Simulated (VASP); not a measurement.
Input:

```yaml
crystal:
  lattice:
    - [0.00000, 3.16336, 3.16336]
    - [3.16336, 0.00000, 3.16336]
    - [3.16336, 3.16336, 0.00000]
  atoms:
    - { symbol: Mg, position: [0.25000, 0.25000, 0.25000] }
    - { symbol: Mg, position: [0.75000, 0.75000, 0.75000] }
    - { symbol: Ge, position: [0.00000, 0.00000, 0.00000] }
```

Computed with revPBE GGA, VASP's PBE PAW potentials (set 64) (plane waves; VASP). Numerical set-up: 520 eV cut-off, 6×6×6 Γ-centred mesh, Gaussian smearing of 0.050 eV, potentials Mg Ge_d.

Task: Give the stress tensor in GPa (positive for a compressed cell).

Result: 
```
3.44  0.00  0.00
0.00  3.44  0.00
0.00  0.00  3.44
```
The pressure is its mean diagonal, 3.44 GPa.

The compound is Mg2Ge in the antifluorite structure. This cell is one point of a volume scan, at 0.94 of the reference volume.
